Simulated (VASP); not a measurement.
VASP input:

**KPOINTS**
```
Automatic mesh
0
Gamma
6 6 6
0 0 0
```

POSCAR:
```
SrSe
1
    0.0000000000     3.1200000000     3.1200000000
    3.1200000000     0.0000000000     3.1200000000
    3.1200000000     3.1200000000     0.0000000000
Sr Se
1 1
Direct
  0.0000000000   0.0000000000   0.0000000000
  0.5000000000   0.5000000000   0.5000000000
```

INCAR:
```
SYSTEM = SrSe
PREC = Accurate
ENCUT = 400
EDIFF = 1E-6
NELM = 100
ALGO = Normal
LREAL = .FALSE.
LASPH = .TRUE.
ISMEAR = 1
SIGMA = 0.2
GGA = PE
LMAXMIX = 4
LWAVE = .FALSE.
LCHARG = .FALSE.
ISIF = 2
```

POTCAR, in this order: Sr_sv Se (PBE.64 set). Program: vasp_std.

One choice in this input is risky. Which, and does it do harm here?

The risk: Methfessel-Paxton smearing was used on a material with a gap. Here it does no harm: the run (PBE GGA, plane waves, VASP's PBE PAW potentials (set 64)) converges to the same energy and pressure as with the safe setting.
### OSZICAR
```
       N       E                     dE             d eps       ncg     rms          rms(c)
DAV:   1     0.667950225047E+02    0.66795E+02   -0.65013E+03   384   0.978E+02
DAV:   2    -0.564741255399E+01   -0.72442E+02   -0.67241E+02   472   0.194E+02
DAV:   3    -0.929689381596E+01   -0.36495E+01   -0.36292E+01   504   0.430E+01
DAV:   4    -0.949454439542E+01   -0.19765E+00   -0.19754E+00   620   0.848E+00
DAV:   5    -0.949594931324E+01   -0.14049E-02   -0.14049E-02   496   0.912E-01    0.159E+01
DAV:   6    -0.926245116338E+01    0.23350E+00   -0.46807E-01   460   0.363E+00    0.101E+01
DAV:   7    -0.926518130686E+01   -0.27301E-02   -0.33081E-01   544   0.354E+00    0.184E+00
DAV:   8    -0.926173118631E+01    0.34501E-02   -0.48884E-02   468   0.115E+00    0.403E-01
DAV:   9    -0.926197787556E+01   -0.24669E-03   -0.16037E-03   480   0.300E-01    0.149E-01
DAV:  10    -0.926232018423E+01   -0.34231E-03   -0.30792E-04   448   0.129E-01    0.210E-02
DAV:  11    -0.926234412152E+01   -0.23937E-04   -0.32549E-05   540   0.371E-02    0.261E-02
DAV:  12    -0.926234654315E+01   -0.24216E-05   -0.53074E-06   476   0.149E-02    0.807E-03
DAV:  13    -0.926234658448E+01   -0.41338E-07   -0.31797E-07   308   0.409E-03
   1 F= -.92623466E+01 E0= -.92625442E+01  d E =0.592982E-03
```

The compound is SrSe in the rock salt structure. The cell was not relaxed at this level.
